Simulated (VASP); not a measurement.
Computed with PBE GGA with D3 dispersion (zero damping), VASP's PBE PAW potentials (set 64) (plane waves; VASP).

VASP input:

INCAR:
```
ALGO = Normal
EDIFF = 1E-7
ENCUT = 520
GGA = PE
ICHARG = 11
ISMEAR = 0
ISPIN = 2
IVDW = 11
LASPH = .TRUE.
LCHARG = .FALSE.
LMAXMIX = 4
LORBIT = 11
LREAL = .FALSE.
LWAVE = .FALSE.
MAGMOM = 3.0 3.0 -0.1 -0.1
NELM = 100
PREC = Accurate
SIGMA = 0.05
SYSTEM = MnSb
```

File KPOINTS:
```
k-points along high-symmetry lines
10
Line-mode
Reciprocal
  0.000000   0.000000   0.000000 ! GAMMA
 -0.000000   0.500000   0.000000 ! M

 -0.000000   0.500000   0.000000 ! M
 -0.333333   0.666667   0.000000 ! K

 -0.333333   0.666667   0.000000 ! K
  0.000000   0.000000   0.000000 ! GAMMA

  0.000000   0.000000   0.000000 ! GAMMA
  0.000000   0.000000   0.500000 ! A

  0.000000   0.000000   0.500000 ! A
 -0.000000   0.500000   0.500000 ! L

 -0.000000   0.500000   0.500000 ! L
 -0.333333   0.666667   0.500000 ! H

 -0.333333   0.666667   0.500000 ! H
  0.000000   0.000000   0.500000 ! A

 -0.000000   0.500000   0.500000 ! L
 -0.000000   0.500000   0.000000 ! M

 -0.333333   0.666667   0.500000 ! H
 -0.333333   0.666667   0.000000 ! K
```

POSCAR:
```
MnSb
1
    2.0189636467    -3.4969476914     0.0000000000
    2.0189636467     3.4969476914    -0.0000000000
   -0.0000000000     0.0000000000     5.4964631485
Mn Sb
2 2
Direct
  0.0000000000   0.0000000000   0.5000000000
  0.0000000000   0.0000000000   0.0000000000
  0.3333330000   0.6666670000   0.2500000000
  0.6666670000   0.3333330000   0.7500000000
```

POTCAR, in this order: Mn_pv Sb (PBE.64 set). Program: vasp_std. Read from the step before: CHGCAR.

Output

OSZICAR:
```
       N       E                     dE             d eps       ncg     rms          rms(c)
DAV:   1     0.306510824947E+03    0.30651E+03   -0.19614E+04 10224   0.146E+03
DAV:   2    -0.109654900275E+02   -0.31748E+03   -0.30755E+03  9439   0.398E+02
DAV:   3    -0.255483431979E+02   -0.14583E+02   -0.13986E+02 10815   0.944E+01
DAV:   4    -0.258548401837E+02   -0.30650E+00   -0.30539E+00  9615   0.131E+01
DAV:   5    -0.258621388999E+02   -0.72987E-02   -0.72982E-02 10441   0.229E+00
DAV:   6    -0.258624887139E+02   -0.34981E-03   -0.34981E-03 10450   0.450E-01
DAV:   7    -0.258625027647E+02   -0.14051E-04   -0.14051E-04 11144   0.748E-02
DAV:   8    -0.258625029757E+02   -0.21101E-06   -0.21141E-06 10344   0.882E-03
DAV:   9    -0.258625029789E+02   -0.32605E-08   -0.24634E-08  6131   0.125E-03
   1 F= -.26993769E+02 E0= -.26990618E+02  d E =-.630255E-02  mag=     6.0528
```

OUTCAR:
```



 magnetization (x)

# of ion       s       p       d       tot
------------------------------------------
    1        0.036   0.024   2.951   3.011
    2        0.036   0.024   2.951   3.011
    3        0.011  -0.121   0.005  -0.104
    4        0.011  -0.121   0.005  -0.104
--------------------------------------------------
tot          0.094  -0.192   5.911   5.813
```
(Selected blocks of OUTCAR.)

File OUTCAR:
```
 val. band max:        9.0546965560   @ k =   0.0000   0.5000   0.5000

 cond. band min:       9.0579058827   @ k =  -0.1111   0.2222   0.5000



 spin component 1

 k-point     1 :       0.0000    0.0000    0.0000
  band No.  band energies     occupation
      1     -40.8328      1.00000
      2     -40.8328      1.00000
      3     -40.8191      1.00000
      4     -40.8191      1.00000
      5     -40.5572      1.00000
      6     -40.4181      1.00000
      7      -3.3059      1.00000
      8       0.3179      1.00000
      9       2.8699      1.00000
     10       4.7885      1.00000
     11       4.7885      1.00000
     12       5.6247      1.00000
     13       5.9667      1.00000
     14       5.9667      1.00000
     15       6.3743      1.00000
     16       6.3743      1.00000
     17       7.3343      1.00000
     18       7.3343      1.00000
     19       8.9611      0.99634
     20       9.4603      0.00000
     21       9.4603      0.00000
     22      11.5703      0.00000
     23      11.5703      0.00000
     24      11.9984      0.00000
     25      12.0238      0.00000

 k-point     2 :       0.0000    0.0556    0.0000
  band No.  band energies     occupation
      1     -40.8329      1.00000
      2     -40.8329      1.00000
      3     -40.8191      1.00000
      4     -40.8191      1.00000
      5     -40.5572      1.00000
      6     -40.4181      1.00000
      7      -3.2699      1.00000
      8       0.3142      1.00000
      9       2.9116      1.00000
     10       4.7911      1.00000
     11       4.8002      1.00000
     12       5.6158      1.00000
     13       5.9442      1.00000
     14       5.9519      1.00000
     15       6.3499      1.00000
     16       6.3835      1.00000
     17       7.3273      1.00000
     18       7.3341      1.00000
     19       8.9483      0.99883
     20       9.1693      0.00067
     21       9.3409      0.00000
     22      11.1873      0.00000
...
```

The density is held fixed in this step, so its total energy and stress have no physical meaning. Unless said otherwise, spin-orbit coupling is left out, though it shifts the bands of the heavy elements here.

The compound is MnSb in the NiAs type structure. It was relaxed first, which changed the volume by -9 %.
